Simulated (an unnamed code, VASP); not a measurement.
# Cross-check of TiSn (rocksalt type (invented)) between VASP and the unnamed code, part 2 of 2

Aim: how closely do two programs agree when they are given the same cell, functional and k mesh? The cell is generated by rule, not measured, and may not be a known phase. The cell is taken from a series of runs on this material, whose earlier steps may have relaxed, scaled, displaced or heated it; both programs get it as it stands.

VASP 6.6.1 and the unnamed code.

So far: Starting point; the unnamed code: relaxation of cell and atoms, LDA.

## Step 3: VASP: relaxation of cell and atoms, LDA

Level of this step: LDA; plane waves and PAW (Ti_sv, Sn_d); invented cell (VASP).

The same cell, functional (in two slightly different forms), mesh and smearing now go to VASP, with its own data sets.

Lines of VASP's logs that name or quote its potential files are left out.

The input, INCAR:

```
SYSTEM = TiSn
PREC = Accurate
ENCUT = 500
EDIFF = 1E-07
NELM = 120
ISMEAR = 0
SIGMA = 0.1
LREAL = .FALSE.
ALGO = Normal
GGA = CA
NBANDS = 19
LASPH = .TRUE.
LORBIT = 11
LWAVE = .FALSE.
LCHARG = .FALSE.
ISIF = 3
IBRION = 2
NSW = 80
EDIFFG = -0.005
GGA_COMPAT = .FALSE.
NELMIN = 4
```

The input, POSCAR:

```
TiSn
1.0
    0.0000000000      2.7313970000      2.7313970000
    2.7313970000      0.0000000000      2.7313970000
    2.7313970000      2.7313970000      0.0000000000
Ti Sn
1 1
Direct
    0.0000000000      0.0000000000      0.0000000000
    0.5000000000      0.5000000000      0.5000000000
```

The input, KPOINTS:

```
Automatic mesh
0
Gamma
14 14 14
0 0 0
```

The projector-augmented-wave data sets are Ti_sv and Sn_d (LDA family, release 64).

Run with:

```sh
> mpirun -np 1 vasp_std
```

Numbers of over 12 decimals in the logs are rounded to 6 here.

Output:

```text
[banner, memory and clock lines left out]
running    1 mpi-ranks, on    1 nodes
 distrk:  each k-point on    1 cores,    1 groups
 distr:  one band on    1 cores,    1 groups

 POSCAR found type information on POSCAR TiSn
 POSCAR found :  2 types and       2 ions
 LDA part: xc-table for (Slater(with rela. corr.)+CA(PZ))
 , standard interpolation
 POSCAR, INCAR and KPOINTS ok, starting setup
 FFT: planning ... GRIDC
 FFT: planning ... GRID_SOFT
 FFT: planning ... GRID
 WAVECAR not read
 entering main loop
       N       E                     dE             d eps       ncg     rms          rms(c)
DAV:   1     0.225840110205E+03    0.22584E+03   -0.13629E+04  3973   0.201E+03
DAV:   2     0.540501003885E+01   -0.22044E+03   -0.21657E+03  3988   0.449E+02
DAV:   3    -0.143935511861E+02   -0.19799E+02   -0.19535E+02  5048   0.134E+02
DAV:   4    -0.152697696891E+02   -0.87622E+00   -0.87099E+00  5483   0.250E+01
DAV:   5    -0.152901747648E+02   -0.20405E-01   -0.20403E-01  5120   0.338E+00    0.102E+01
DAV:   6    -0.136393571109E+02    0.16508E+01   -0.12237E+01  4267   0.295E+01    0.446E+00
DAV:   7    -0.133415245626E+02    0.29783E+00   -0.27531E+00  4328   0.162E+01    0.250E+00
DAV:   8    -0.133297942295E+02    0.11730E-01   -0.28984E-01  4644   0.533E+00    0.963E-01
DAV:   9    -0.133157621557E+02    0.14032E-01   -0.71680E-02  4303   0.272E+00    0.258E-01
DAV:  10    -0.133161632897E+02   -0.40113E-03   -0.39228E-03  5304   0.706E-01    0.942E-02
DAV:  11    -0.133161410608E+02    0.22229E-04   -0.14900E-04  5032   0.130E-01    0.517E-02
DAV:  12    -0.133161392219E+02    0.18389E-05   -0.24587E-05  4848   0.375E-02    0.118E-02
DAV:  13    -0.133161383621E+02    0.85982E-06   -0.27860E-06  4546   0.171E-02    0.601E-03
DAV:  14    -0.133161383421E+02    0.20056E-07   -0.41619E-07  4778   0.641E-03
   1 F= -.13316138E+02 E0= -.13314114E+02  d E =-.133161E+02
 curvature:   0.00 expect dE= 0.000E+00 dE for cont linesearch  0.000E+00
 trial: gam= 0.00000 g(F)=  0.236E-58 g(S)=  0.158E-03 ort = 0.000E+00 (trialstep = 0.100E+01)
 search vector abs. value=  0.158E-03
 bond charge predicted
       N       E                     dE             d eps       ncg     rms          rms(c)
DAV:   1    -0.133204595678E+02   -0.43212E-02   -0.79428E-02  5007   0.423E+00    0.503E-01
DAV:   2    -0.133173468672E+02    0.31127E-02   -0.20992E-02  4767   0.166E+00    0.195E-01
DAV:   3    -0.133162819772E+02    0.10649E-02   -0.40385E-03  4680   0.689E-01    0.885E-02
DAV:   4    -0.133161277059E+02    0.15427E-03   -0.85339E-04  6030   0.328E-01    0.313E-02
DAV:   5    -0.133161353877E+02   -0.76818E-05   -0.48900E-05  4580   0.558E-02    0.272E-02
DAV:   6    -0.133161468103E+02   -0.11423E-04   -0.16686E-05  5707   0.250E-02    0.168E-02
DAV:   7    -0.133161512651E+02   -0.44548E-05   -0.21888E-05  4940   0.365E-02    0.495E-03
DAV:   8    -0.133161517456E+02   -0.48047E-06   -0.38819E-06  4896   0.112E-02    0.360E-03
DAV:   9    -0.133161517185E+02    0.27045E-07   -0.89028E-08  2968   0.274E-03
   2 F= -.13316152E+02 E0= -.13314124E+02  d E =-.133765E-04
 trial-energy change:   -0.000013  1 .order   -0.000022   -0.000158    0.000115
 step:   0.5342(harm=  0.5789)  dis= 0.00000  next Energy=   -13.316179 (dE=-0.410E-04)
 bond charge predicted
       N       E                     dE             d eps       ncg     rms          rms(c)
DAV:   1    -0.133171194096E+02   -0.96766E-03   -0.17175E-02  5026   0.196E+00    0.235E-01
DAV:   2    -0.133164340562E+02    0.68535E-03   -0.44686E-03  4747   0.772E-01    0.900E-02
DAV:   3    -0.133162099261E+02    0.22413E-03   -0.87195E-04  4673   0.320E-01    0.415E-02
DAV:   4    -0.133161764539E+02    0.33472E-04   -0.18575E-04  6064   0.153E-01    0.150E-02
DAV:   5    -0.133161782171E+02   -0.17632E-05   -0.10876E-05  4532   0.264E-02    0.127E-02
DAV:   6    -0.133161807122E+02   -0.24952E-05   -0.39886E-06  5744   0.118E-02    0.770E-03
DAV:   7    -0.133161816008E+02   -0.88859E-06   -0.42873E-06  4929   0.162E-02    0.210E-03
DAV:   8    -0.133161817046E+02   -0.10376E-06   -0.71419E-07  4729   0.506E-03    0.164E-03
DAV:   9    -0.133161816992E+02    0.53424E-08   -0.17160E-08  2248   0.130E-03
   3 F= -.13316182E+02 E0= -.13314156E+02  d E =-.433571E-04
 curvature:  -0.29 expect dE=-0.284E-07 dE for cont linesearch -0.284E-07
 trial: gam= 0.00000 g(F)=  0.151E-59 g(S)=  0.991E-07 ort =-0.396E-05 (trialstep = 0.907E+00)
 search vector abs. value=  0.992E-07
 reached required accuracy - stopping structural energy minimisation
```

OUTCAR, selected parts (step 3):

```text
ion  position               nearest neighbor table
   1  0.000  0.000  0.000-   2 2.73   2 2.73   2 2.73   2 2.73   2 2.73   2 2.73
   2  0.500  0.500  0.500-   1 2.73   1 2.73   1 2.73   1 2.73   1 2.73   1 2.73

  LATTYP: Found a face centered cubic cell.
 ALAT       =     5.4627940000

 Subroutine GETGRP returns: Found 48 space group operations
 (whereof 48 operations were pure point group operations)

The static configuration has the point symmetry O_h .

 Found    104 irreducible k-points:

   k-points           NKPTS =    104   k-points in BZ     NKDIM =    104   number of bands    NBANDS=     19

   dimension x,y,z NGX =    28 NGY =   28 NGZ =   28
   dimension x,y,z NGXF=    56 NGYF=   56 NGZF=   56

   ENCUT  =  500.0 eV  36.75 Ry    6.06 a.u.   7.04  7.04  7.04*2*pi/ulx,y,z

   NELECT =      26.0000    total number of electrons

 k-points in reciprocal lattice and weights: Automatic mesh
   0.00000000  0.00000000  0.00000000       0.000
   0.07142857  0.00000000  0.00000000       0.003
   0.14285714  0.00000000  0.00000000       0.003
   0.21428571  0.00000000  0.00000000       0.003
   0.28571429  0.00000000  0.00000000       0.003
   0.35714286  0.00000000  0.00000000       0.003
   0.42857143  0.00000000  0.00000000       0.003
   0.50000000  0.00000000  0.00000000       0.001
   0.07142857  0.07142857  0.00000000       0.002
[...]
-0.28571429  0.42857143  0.21428571       0.009
  -0.28571429  0.50000000  0.21428571       0.004

 average (electrostatic) potential at core
       1 -72.3293       2 -97.2856

 E-fermi :   8.7732

 k-point     1 :       0.0000    0.0000    0.0000
  band No.  band energies     occupation
    ...
      6     -12.0597      2.00000
      7     -11.9787      2.00000
      8     -11.9787      2.00000
      9     -11.9787      2.00000
     10      -1.2673      2.00000
     11       8.8408      0.33934
     12       8.8408      0.33933
     13       8.8408      0.33933
     14       9.3383      0.00000
     15       9.3383      0.00000
    ...

 k-point     2 :       0.0714    0.0000    0.0000
  band No.  band energies     occupation
    ...
      7     -11.9780      2.00000
      8     -11.9769      2.00000
      9     -11.9769      2.00000
     10      -1.1864      2.00000
     11       8.6986      1.70909
     12       8.8294      0.42699
     13       8.8294      0.42698
     14       9.2118      0.00000
     15       9.2118      0.00000
     16      12.0704      0.00000
    ...

 k-point     3 :       0.1429    0.0000    0.0000
  band No.  band energies     occupation
    ...
      9     -11.9718      2.00000
     10      -0.9461      2.00000
     11       8.2385      2.00000
     12       8.6142      1.97554
     13       8.6142      1.97554
     14       9.1291      0.00000
     15       9.1291      0.00000
     16      11.4147      0.00000
     17      13.1231      0.00000
     18      13.1231      0.00000
    ...

  Total       -0.0011700     -0.0011700     -0.0011700      0.0000000      0.0000000     -0.0000000
  in kB       -0.0459130     -0.0459130     -0.0459130      0.0000000      0.0000000     -0.0000000
  external PRESSURE =      -0.0459130 kB  Pullay stress =       0.0000000 kB

  energy-cutoff  :      500.00
  volume of cell :       40.83
      direct lattice vectors                 reciprocal lattice vectors
    -0.000000000  2.733042312  2.733042312    -0.182946308  0.182946308  0.182946308
     2.733042312 -0.000000000  2.733042312     0.182946308 -0.182946308  0.182946308
     2.733042312  2.733042312  0.000000000     0.182946308  0.182946308 -0.182946308

 POSITION                                       TOTAL-FORCE (eV/Angst)
 -----------------------------------------------------------------------------------
      0.00000      0.00000      0.00000         0.000000      0.000000     -0.000000
      2.73304      2.73304      2.73304         0.000000     -0.000000      0.000000
 -----------------------------------------------------------------------------------
    total drift:                                0.000000      0.000000      0.000000

  FREE ENERGIE OF THE ION-ELECTRON SYSTEM (eV)
  ---------------------------------------------------
  free  energy   TOTEN  =       -13.3161816992 eV

  energy  without entropy=      -13.3121297170  energy(sigma->0) =      -13.31415571

 reached required accuracy - stopping structural energy minimisation

 total charge
# of ion       s       p       d       tot
------------------------------------------
    1        2.160   6.093   2.015  10.268
    2        1.191   1.450   9.976  12.618
--------------------------------------------------
tot          3.352   7.543  11.992  22.886

[... 3 further parts left out ...]
```

CONTCAR:

```
TiSn
   1.00000000000000
    -0.0000000000000000    2.7330423121413125    2.7330423121413125
     2.7330423121413125   -0.0000000000000000    2.7330423121413125
     2.7330423121413125    2.7330423121413125    0.0000000000000000
  Ti              Sn
     1     1
Direct
     0.0000000000000000    0.0000000000000000    0.0000000000000000
     0.5000000000000000    0.5000000000000000    0.5000000000000000
```

## Step 4: Comparison

Known differences besides the potentials themselves: the two LDA forms differ slightly; the cutoff is 420 eV in the unnamed code and 500 eV in VASP; VASP's log shows a relativistic correction to its local exchange, the unnamed code's none; the unnamed code adds a Pulay correction to the stress that steers its cell, VASP none. Total energies have different zeros and are not compared.

Both answers:

| quantity | unnamed code | VASP | difference |
| --- | --- | --- | --- |
| volume (Å³) | 40.76 | 40.83 | -0.18 % |
| edge a after relaxation, in the typed setting (Å) | 3.863 | 3.865 | -0.06 % |

## Step 5: Results

```yaml
difference_in_volume_relaxation_of_cell_and_atoms_lda: -0.18 %
```

**Reading.** The difference in volume is -0.18 % (relaxation of cell and atoms, LDA), within the 1.2 % picked in this series as the mark of a large difference, as far as the stopping tolerances let one tell. 1 further pair of this series is not shown here. How closely two codes agree says nothing of how well the functional describes the real material.

[Lines on the potential files, build, host, timing and source positions are cut from VASP's logs without a mark.]

[Logs are printed without paths, hosts, clocks, repeated set-up lines and the standing remarks that a program may print on its own settings, such as how far it seeks lower states.]

[Hosts, paths, dates, database ids (printed as entryN), source tags and the programs' standing remarks are cut or masked in the printed files.]

[VASP runs that did not converge can be left out without a line of their own.]
